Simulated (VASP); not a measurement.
A convergence study with VASP on K2S (antifluorite): one setting is varied, all else stays as given below, so the limit is that of these other settings. The cell's lengths are 1 % over those of the tabulated start and one atom is moved, so it is off equilibrium.

```xyz
3
Lattice="0.0000 3.7420 3.7420 3.7420 0.0000 3.7420 3.7420 3.7420 0.0000" Properties=species:S:1:pos:R:3 pbc="T T T"
K      1.8710     1.8710     1.8710
K      5.6131     5.6131     5.6131
S      0.0606     0.0000     0.0000
```

Method: PBE GGA, VASP's PBE PAW potentials (set 64) (plane waves; VASP). The tightest run used: 1000 eV cut-off, 6×6×6 Γ-centred mesh, Gaussian smearing of 0.050 eV, potentials K_sv S.

Gaps are read on the run's mesh, which can miss a band edge.

Task: The settings run are ENCUT = 150; ENCUT = 200; ENCUT = 250; ENCUT = 300; ENCUT = 350; ENCUT = 400; ENCUT = 450; ENCUT = 500; ENCUT = 550; ENCUT = 600; ENCUT = 650; ENCUT = 700; ENCUT = 750; ENCUT = 800; ENCUT = 850; ENCUT = 1000. From which on does the stress (every component) stay within 0.2 GPa of the tightest run?

Result: From ENCUT = 350 on: it is off by 0.08 there and by no more than 0.2 in any finer run, while ENCUT = 300 is off by 0.24.
```csv
setting,E (eV/atom),pressure (GPa),gap on the mesh (eV),plane waves,difference judged (GPa)
ENCUT = 150,-3.0810,-22.38,2.448,447,22.30
ENCUT = 200,-3.1392,-2.42,2.322,692,2.34
ENCUT = 250,-3.1383,-0.52,2.298,960,0.45
ENCUT = 300,-3.1387,-0.32,2.299,1258,0.24
ENCUT = 350,-3.1390,-0.15,2.299,1588,0.08
ENCUT = 400,-3.1390,-0.09,2.298,1932,0.02
ENCUT = 450,-3.1390,-0.10,2.298,2301,0.03
ENCUT = 500,-3.1390,-0.11,2.298,2698,0.03
ENCUT = 550,-3.1391,-0.10,2.298,3119,0.02
ENCUT = 600,-3.1392,-0.08,2.298,3521,0.01
ENCUT = 650,-3.1392,-0.08,2.298,3984,0.00
ENCUT = 700,-3.1392,-0.08,2.298,4477,0.00
ENCUT = 750,-3.1392,-0.08,2.298,4910,0.00
ENCUT = 800,-3.1392,-0.08,2.298,5410,0.01
ENCUT = 850,-3.1392,-0.08,2.298,5961,0.00
ENCUT = 1000,-3.1392,-0.08,2.298,7631,0.00
```

Left out are rungs that failed or repeat a setting and relaxations that didn't move; long series are thinned to 24 rows.

The compound is K2S in the antifluorite structure. The cell was not relaxed at this level, it is distorted from the ideal structure.
